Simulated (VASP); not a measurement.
Computed with PBEsol GGA, VASP's PBE PAW potentials (set 64) (plane waves; VASP 6.6.1).

The input files of a VASP run:

POSCAR:
```
VN
1
    0.0000000000     2.0376655762     2.0376655762
    2.0376655762     0.0000000000     2.0376655762
    2.0376655762     2.0376655762     0.0000000000
V N
1 1
Direct
  0.5000000000   0.5000000000   0.5000000000
  0.0000000000   0.0000000000   0.0000000000
```

INCAR:
```
! general
SYSTEM  = VN
PREC    = Accurate
ENCUT   = 520
LREAL   = .FALSE.   ! projection in real space or not
LASPH   = .TRUE.   ! aspherical one-centre terms

! electronic loop
EDIFF   = 1E-7
NELM    = 100   ! most electronic steps
ALGO    = Normal   ! blocked Davidson
LMAXMIX = 4   ! l cut-off of mixed one-centre charges

! smearing
ISMEAR  = -5   ! tetrahedra, Bloechl

! functional
GGA     = PS   ! PBEsol

! ions
ISIF    = 2   ! forces and stress, cell fixed

! output
LWAVE   = .FALSE.
LCHARG  = .TRUE.
LORBIT  = 11
NEDOS   = 601   ! DOS grid
```

### KPOINTS
```
K-points
0
G
  17 17 17
```

POTCAR, in this order: V_sv N (PBE.64 set). Program: vasp_std.

For a metal the tetrahedron method with Blöchl corrections gives inexact stress and forces.

Predict the energy per atom (σ→0), band gap (on the k-mesh).

```yaml
energy per atom (σ→0): -10.281 eV/atom
band gap (on the k-mesh): none (metal, semimetal or under 0.01 eV)
```

### OSZICAR
```
...
DAV:  10    -0.205622100290E+02    0.22355E-03   -0.91206E-03  4470   0.116E+00    0.273E-01
DAV:  11    -0.205620667158E+02    0.14331E-03   -0.41314E-04  4480   0.292E-01    0.410E-02
DAV:  12    -0.205620718128E+02   -0.50971E-05   -0.14866E-05  4380   0.456E-02    0.341E-02
DAV:  13    -0.205620723621E+02   -0.54926E-06   -0.87773E-06  4385   0.434E-02    0.264E-03
DAV:  14    -0.205620729446E+02   -0.58249E-06   -0.26673E-07  3778   0.531E-03    0.153E-03
DAV:  15    -0.205620726617E+02    0.28287E-06   -0.26111E-08  2150   0.240E-03    0.785E-04
DAV:  16    -0.205620727455E+02   -0.83787E-07   -0.13473E-08  2150   0.170E-03
   1 F= -.20562073E+02 E0= -.20562073E+02  d E =0.000000E+00
```

The structure comes from a measured VN entry (Fm-3m) of the Crystallography Open Database, whose conditions weren't checked. It was relaxed first. The run is not spin-polarised, so no magnetic state was tried. VASP warned that the highest band is occupied, so more bands are needed.
